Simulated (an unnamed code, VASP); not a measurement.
## SiS2 (1T-SiS2 bilayer, AA): VASP beside the unnamed code

One calculation is typed for both programs; each brings its own data sets. How far apart do they land? Of the first pair: The structure shown is the start of the unnamed-code relaxation below; VASP solves that cell, so the two are compared at the walk's first step.

Method: plane waves, with VASP 6.6.1 beside it; PBE with D3(BJ), in the unnamed code.

**1. The structure**

The cell holds 6 atoms: 4 S and 2 Si. Cell: a = 3.300 Å, b = 3.300 Å, c = 44.178 Å, α = 90.0°, β = 90.0°, γ = 120.0°. Vacuum lies along c.

**2. The unnamed code: relaxation, PBE with D3(BJ)**

The unnamed code runs on its default PAW (the set named soft_2) files.

The two programs are compared at the cell with which this relaxation starts, whose forces are those of its first step.

input.yaml reads:

```yaml
crystal:
  lattice:
    - [3.3, 0.0, 0.0]
    - [-1.65, 2.8578838325, 0.0]
    - [0.0, 0.0, 44.1777087641]
  atoms:
    - { symbol: S, position: [0.6666666667, 0.3333333333, 0.4255539847] }
    - { symbol: Si, position: [0.0, 0.0, 0.4458001047] }
    - { symbol: S, position: [0.3333333333, 0.6666666667, 0.4660462246] }
    - { symbol: S, position: [0.6666666667, 0.3333333333, 0.5339537754] }
    - { symbol: Si, position: [0.0, 0.0, 0.5541998953] }
    - { symbol: S, position: [0.3333333333, 0.6666666667, 0.5744460153] }
  periodic: [true, true, false]
kpoints:
  mp_grid: { grid: [12, 12, 1] }
hamiltonian:
  xc: pbe
  dispersion: d3bj
scf:
  occupations: { method: fermi_dirac, width: 0.05 }
  convergence: { dr2_threshold: 1.0e-09 }
relax:
  f_tol: 0.004
  max_steps: 90
  cell: {}
output:
  write_potential: true
  write_density: true
  volumetric_format: npy
```

The run is started by

```bash
$ dft run input.yaml --threads 2 --pin off --max-ram 3072MiB --backend cpu --events-out ev --progress --plain --runs-dir out
```

Numbers of over 12 decimals in the logs are rounded to 6 here.

What it wrote:

```text
Warning: relax.cell: scf.convergence.dr2_threshold = 1e-9 eV is looser than the 2.183243817e-10 eV advised for a relaxation that steers and ends on the stress (1e-10 eV for each atom of the cell: 6, times the square of relax.cell.stress_2d_tol = 0.05 N/m over 16.6 Å (the atoms' height at the walk's start and 5 Å past either face), 3.016e-2 GPa, over a crystal's default 0.05). What an SCF threshold leaves in a stress goes as its square root, and in the free energy as the threshold itself, and one threshold admits the most on a small cell: [figures from the program's tests cut] Set scf.convergence.dr2_threshold to 2.183243817e-10 eV or tighter. [rest of the remark cut]
Engine: dft, aarch64-unknown-linux-gnu
Pseudopotentials: kind: paw
Pseudopotential: S, paw, valence charge 6, recommended cutoff 420 eV (normal), S.paw
Pseudopotential: Si, paw, valence charge 4, recommended cutoff 420 eV (normal), Si.paw
Functional definition: PBE
  parameter kappa = 0.804
  parameter beta = 0.066725
  exchange = pbe_x(kappa = kappa, mu = beta*pi^2/3)
  correlation = pbe_c(beta = beta)
Crystal: 6 atoms, lattice volume = 416.641 Å³
Basis set: ecut = 420 eV, 8295 PW (Γ), exchange–correlation on 48×48×600 points (8 copies of the dense FFT grid, shifted against one another)
Bands: 22, of which v1, the nominal top of the filled ones, is band 16 counted from 1 (15 counted from 0)
Symmetry: 12 space group operations
Space group: P-3m1 (ITA 164), of the structure as read, at distance tolerance 7.5e-5 Å
k-points: 19 of 144
Non-local potential: S, projectors of the file, l = 0: 2, l = 1: 2, l = 2: 2
Non-local potential: Si, projectors of the file, l = 0: 2, l = 1: 2, l = 2: 2
PAW form: soft (Blöchl's): semilocal exchange-correlation on the pseudo side does not see the compensation charge
PAW one-centre angular grid: S, 110 points (default); XC on 64 Gauss nodes
PAW one-centre angular grid: Si, 110 points (default); XC on 64 Gauss nodes
Initial density: superposition of atomic densities (neutral atoms: chi_scale 0, normalization atom), corrected by the library's trained network
Initial wavefunctions: pseudopotential atomic-orbital guess
Functional: x = pbe(κ = 0.804, μ = 0.219515), c = pbe(β = 0.066725)
SCF iter   1: F=—  HF=-4879.261973 eV  |F-HF|=—  |Δ(HF+E_count)|=         —  Δρ=2.46e-3  dr2=2.76e-2  ethr=1.77e-3  ⟨swp⟩=16.5  Hψ=4776  notcnv=0
preconditioner: auto → Resta (q_TF=auto, 1.779 Å⁻¹)  ε∞=1.8  [insulator: Δε(μ)=0.726 eV  Ē_g=11.447 eV  σ=0.050 eV  W_gap=1.00  n_scr=24 (ndim 8)  ℏωp=10.3 eV  f_vac=0.758  D(μ)=0.00/eV (n_scr^D=0)  ε∞_Penn≈1.8  vacuum switching on, ρ_ref=9.5e-3 e/Å³]
SCF iter   2: F=—  HF=-4879.254434 eV  |F-HF|=—  |Δ(HF+E_count)|=   7.54e-3  Δρ=1.25e-3  dr2=1.02e-2  ethr=8.62e-5  ⟨swp⟩=4.2  Hψ=1387  notcnv=0  defer=24
SCF iter   3: F=—  HF=-4879.253957 eV  |F-HF|=—  |Δ(HF+E_count)|=   4.77e-4  Δρ=6.86e-4  dr2=4.09e-3  ethr=3.19e-5  ⟨swp⟩=3.1  Hψ=748  notcnv=0  defer=24
SCF iter   4: F=—  HF=-4879.254391 eV  |F-HF|=—  |Δ(HF+E_count)|=   4.34e-4  Δρ=1.69e-4  dr2=6.43e-5  ethr=1.28e-5  ⟨swp⟩=2.9  Hψ=685  notcnv=0  defer=24
SCF iter   5: F=—  HF=-4879.254426 eV  |F-HF|=—  |Δ(HF+E_count)|=   3.53e-5  Δρ=4.05e-5  dr2=6.84e-6  ethr=2.01e-7  ⟨swp⟩=3.3  Hψ=1030  notcnv=0  defer=24
SCF iter   6: F=—  HF=-4879.254429 eV  |F-HF|=—  |Δ(HF+E_count)|=   2.39e-6  Δρ=8.38e-6  dr2=5.55e-7  ethr=2.14e-8  ⟨swp⟩=3.5  Hψ=962  notcnv=0  defer=24
SCF iter   7: F=—  HF=-4879.254323 eV  |F-HF|=—  |Δ(HF+E_count)|=   1.05e-4  Δρ=1.97e-6  dr2=1.97e-8  ethr=1.73e-9  ⟨swp⟩=3.2  Hψ=892  notcnv=0  defer=24
SCF iter   8: F=—  HF=-4879.254323 eV  |F-HF|=—  |Δ(HF+E_count)|=   2.27e-8  Δρ=5.66e-7  dr2=1.57e-9  ethr=6.17e-11  ⟨swp⟩=3.6  Hψ=1047  notcnv=0  defer=24
SCF iter   9: F=-4879.254323 eV  HF=-4879.254323 eV  |F-HF|=2.27e-11  |Δ(HF+E_count)|=   1.10e-9  Δρ=1.03e-7  dr2=4.13e-11  ethr=3.13e-12  ⟨swp⟩=12.8  Hψ=3811  notcnv=0
SCF 1 converged in 9 iterations: F = -4879.254323 eV  dr2 = 4.13e-11
  greatest PAW one-centre occupation: 0.874 electrons in one spin orbital (limit 2), on the S atom at site 3 (counted from 0), in its partial waves of l = 0
relax step   1: F+E_penalty+E_count = -4879.25432348 eV  Δ(F+E_penalty+E_count) = +0.000e0 eV  max|allowed force component| = 6.327e0 eV/Å  Δτ_max = 0.0000 Å  P = +43.354 N/m  Ω = 416.641 Å³  fix = [c, alpha, beta]  reactions: c +0.000 N/m  (9 SCF iters, accepted)
[...]
relax step   7: F+E_penalty+E_count = -4884.91753076 eV  Δ(F+E_penalty+E_count) = -1.197e-3 eV  max|allowed force component| = 1.251e-2 eV/Å  Δτ_max = 0.0205 Å  P = +0.063 N/m  Ω = 408.907 Å³  energy of the carried Pulay correction = +2.319e-4 eV  fix = [c, alpha, beta]  reactions: c +0.000 N/m  (10 SCF iters, accepted)
[...]
relax step   8: F+E_penalty+E_count = -4884.91758398 eV  Δ(F+E_penalty+E_count) = -5.322e-5 eV  max|allowed force component| = 4.846e-3 eV/Å  Δτ_max = 0.0066 Å  P = -0.019 N/m  Ω = 409.238 Å³  energy of the carried Pulay correction = +2.218e-4 eV  fix = [c, alpha, beta]  reactions: c -0.000 N/m  (7 SCF iters, accepted)
[...]
relax step   9: F+E_penalty+E_count = -4884.91759238 eV  Δ(F+E_penalty+E_count) = -8.402e-6 eV  max|allowed force component| = 2.090e-3 eV/Å  Δτ_max = 0.0016 Å  P = +0.002 N/m  Ω = 409.126 Å³  energy of the carried Pulay correction = +2.252e-4 eV  fix = [c, alpha, beta]  reactions: c +0.000 N/m  (6 SCF iters, accepted)
[...]
relax step  10: F+E_penalty+E_count = -4884.91745745 eV  Δ(F+E_penalty+E_count) = +1.349e-4 eV  max|allowed force component| = 2.073e-3 eV/Å  Δτ_max = 0.0000 Å  P = -0.007 N/m  Ω = 409.126 Å³  fix = [c, alpha, beta]  reactions: c -0.000 N/m  stress off target by 7.11e-3 N/m on what of the cell is left free  SCF on the basis re-selected at this cell (its energy is not comparable with the rows above)  (4 SCF iters)
basis re-selected at this cell: Δ(F+E_penalty+E_count) = +1.349e-4 eV, ΔP = -0.009 N/m vs the last step (what re-selecting the basis moved, of the pressure what is left beyond the Pulay correction that the steps carried, after the strain that the cell walked since its last selection, with what the two solves' SCF thresholds leave and, on support functions, any second-order correction that the steps lacked; it is no m [...]
SCF converged after 4 iterations
Free energy (F): -4884.917457 eV
Harris-Foulkes:  -4884.917457 eV  (|F-HF|=7.00e-11)
Internal energy: -4884.917457 eV  (E = F + TS)
E sigma→0 (E₀):  -4884.917457 eV
Entropy (-TS):   -0.000000 eV (-0.000 meV/atom)
Fermi energy:    -5.679328 eV
--- Per-component energies (eV) ---
  E_band       = -383.434601
  E_kinetic    = 519.825529
  E_local      = -74712.918917  (includes V_loc(G=0)·N_el)
  E_nonlocal   = 161.132677
  E_hartree    = 37061.019165
  E_xc         = -502.708456
  E_vxc        = -448.789859  (∫ρ·V_xc dr)
  E_paw        = -3426.491085  (= ΣΔE_a)
  E_vpaw       = -24.723141  (= ΣTr[D̂ρ^β])
  E_aug_tail   = 0.000017  (compensation charges beyond the density's cutoff)
  E_ewald      = 36017.013236
  E_disp       = -1.789622  (pairwise vdW)
  E_smearing   = -0.000000  (= −TS)
  E_closure    = -0.000000  (closes the sum)
  Σ components = -4884.917457   (vs F -4884.917457, Δ=0.00e0)
--- Forces (eV/Å), atoms counted from 1 ---
  atom   1  S      0.00000000     0.00000000     0.00181835
  atom   2  Si     0.00000000     0.00000000     0.00007164
  atom   3  S      0.00000000     0.00000000    -0.00207262
  atom   4  S      0.00000000     0.00000000     0.00207262
  atom   5  Si     0.00000000     0.00000000    -0.00007164
  atom   6  S      0.00000000     0.00000000    -0.00181835
  max |Σ_I F_I| component: 8.67e-19 eV/Å
--- 2D stress c σ (N/m, compression-positive) ---
       -0.007111       0.000000      -0.000000
        0.000000      -0.007111      -0.000000
       -0.000000      -0.000000      -0.000000
  P = ½ c Tr σ = -0.0071 N/m
--- Band table (eV; the first three rows and the last of 19) ---
  k-point 0: bands = [... 12 lower, -6.7655, -6.7655, -6.7562, -6.7562, -2.4409, -2.1518, -1.7773, -1.7484, ... 2 higher]
  k-point 1: bands = [... 12 lower, -6.9966, -6.8930, -6.4714, -6.4376, -2.1387, -2.0889, -1.4099, -1.2979, ... 2 higher]
  k-point 2: bands = [... 12 lower, -7.7566, -6.9509, -6.4480, -6.3888, -2.7633, -2.6215, -0.8664, -0.6738, ... 2 higher]
  k-point 18: bands = [... 12 lower, -7.7685, -7.7685, -7.3264, -7.3264, -3.5813, -3.0073, -0.2956, -0.2956, ... 2 higher]
  the weakly bound empty levels are not read free of the cell's end (no_gap_told)
--- Relaxed structure (9 steps of the walk, 9 accepted, 1 SCFs on fresh bases) ---
  F+E_penalty+E_count = -4884.91745745 eV   max|allowed force component| = 2.073e-3 eV/Å   (the final SCF, on the basis selected at the relaxed cell)
  cell:  # Å, volume = 409.1262 Å³
    - [3.270105, 0, 0]
    - [-1.635053, 2.831994, 0]
    - [0, 0, 44.1777087641]
  atoms:
    - { symbol: S, position: [0.666667, 0.333333, 0.404732] }
    - { symbol: Si, position: [-1.0965270286270992e-17, 0, 0.434734] }
    - { symbol: S, position: [0.333333, 0.666667, 0.464686] }
    - { symbol: S, position: [0.666667, 0.333333, 0.535314] }
    - { symbol: Si, position: [1.0965270286270992e-17, 0, 0.565266] }
    - { symbol: S, position: [0.333333, 0.666667, 0.595268] }
```

Elapsed: 2 min, on 2 threads of Arm Neoverse N1, shared host; peak memory 0.65 GiB.

The column dr2 measures how far the density is from self-consistency, as an energy; F and HF (Harris–Foulkes) agree once it is small.

**3. VASP: single point, PBE with D3(BJ), start cell, pair 1**

The same cell, functional, mesh and smearing now go to VASP, with its own data sets.

Lines of VASP's logs that name or quote its potential files are left out.

INCAR reads:

```
SYSTEM = SiS2
PREC = Accurate
ENCUT = 400
EDIFF = 1E-06
NELM = 120
ISMEAR = -1
SIGMA = 0.05
LREAL = .FALSE.
ALGO = Normal
GGA = PE
IVDW = 12
NBANDS = 22
LORBIT = 11
LWAVE = .FALSE.
LCHARG = .FALSE.
ISIF = 2
LDIPOL = .TRUE.
IDIPOL = 3
DIPOL = 0.5 0.5 0.5
LVHAR = .TRUE.
LASPH = .TRUE.
GGA_COMPAT = .FALSE.
EFERMI = MIDGAP
NELMDL = -8
KPAR = 2
```

POSCAR reads:

```
SiS2
1.0
    3.3000000000      0.0000000000      0.0000000000
   -1.6500000000      2.8578840000      0.0000000000
    0.0000000000      0.0000000000     44.1777090000
S Si
4 2
Direct
    0.6666666667      0.3333333333      0.4255539824
    0.3333333333      0.6666666667      0.4660462135
    0.6666666667      0.3333333333      0.5339537639
    0.3333333333      0.6666666667      0.5744460176
    0.0000000000      0.0000000000      0.4458000980
    0.0000000000      0.0000000000      0.5541999020
```

KPOINTS reads:

```
Automatic mesh
0
Gamma
12 12 1
0 0 0
```

Potentials, in the order of the species: S and Si (PBE family, release 64).

The run is started by

```bash
$ mpirun -np 2 vasp_std
```

What it wrote:

```text
[banner, memory and clock lines left out]
running    2 mpi-ranks, on    1 nodes
 distrk:  each k-point on    1 cores,    2 groups
 distr:  one band on    1 cores,    1 groups

 POSCAR found type information on POSCAR S Si
 POSCAR found :  2 types and       6 ions
 LDA part: xc-table for (Slater+PW92), standard interpolation
 POSCAR, INCAR and KPOINTS ok, starting setup
 FFT: planning ... GRIDC
 FFT: planning ... GRID_SOFT
 FFT: planning ... GRID
 WAVECAR not read
 entering main loop
       N       E                     dE             d eps       ncg     rms          rms(c)
DAV:   1     0.265184404699E+03    0.26518E+03   -0.95641E+03   916   0.851E+02
DAV:   2     0.105381113883E+02   -0.25465E+03   -0.24319E+03  1304   0.195E+02
DAV:   3    -0.246642141604E+02   -0.35202E+02   -0.34484E+02  1090   0.853E+01
DAV:   4    -0.258689389581E+02   -0.12047E+01   -0.11978E+01  1202   0.180E+01
DAV:   5    -0.259015908288E+02   -0.32652E-01   -0.32612E-01  1194   0.266E+00
DAV:   6    -0.259024203517E+02   -0.82952E-03   -0.82903E-03  1226   0.424E-01
DAV:   7    -0.259024413910E+02   -0.21039E-04   -0.21036E-04  1218   0.556E-02
DAV:   8    -0.259024421364E+02   -0.74541E-06   -0.74514E-06  1048   0.885E-03    0.262E+01
DAV:   9    -0.249057842986E+02    0.99666E+00   -0.16101E+00   970   0.638E+00    0.158E+01
DAV:  10    -0.247683760037E+02    0.13741E+00   -0.15964E+00  1086   0.616E+00    0.248E+00
DAV:  11    -0.247345903703E+02    0.33786E-01   -0.22992E-01   962   0.269E+00    0.138E+00
DAV:  12    -0.247340832813E+02    0.50709E-03   -0.12880E-02  1064   0.674E-01    0.698E-01
DAV:  13    -0.247319576703E+02    0.21256E-02   -0.11198E-02  1024   0.544E-01    0.170E-01
DAV:  14    -0.247321007483E+02   -0.14308E-03   -0.12050E-03  1110   0.199E-01    0.163E-01
DAV:  15    -0.247321017712E+02   -0.10228E-05   -0.60188E-05  1196   0.441E-02    0.162E-01
DAV:  16    -0.247321023643E+02   -0.59314E-06   -0.15648E-06   848   0.743E-03
   1 F= -.26728440E+02 E0= -.26728410E+02  d E =-.596199E-04
```

Hardware: 2 MPI ranks of Intel Xeon Platinum 8488C (Sapphire Rapids), shared host.

(Part 1 of 2 ends here.)

[Lines on the potential files, build, host, timing and source positions are cut from VASP's logs without a mark.]

[Logs are printed without paths, hosts, clocks, repeated set-up lines and the standing remarks that a program may print on its own settings, such as how far it seeks lower states.]

[Hosts, paths, dates, database ids (printed as entryN), source tags and the programs' standing remarks are cut or masked in the printed files.]

[VASP runs that did not converge can be left out without a line of their own.]
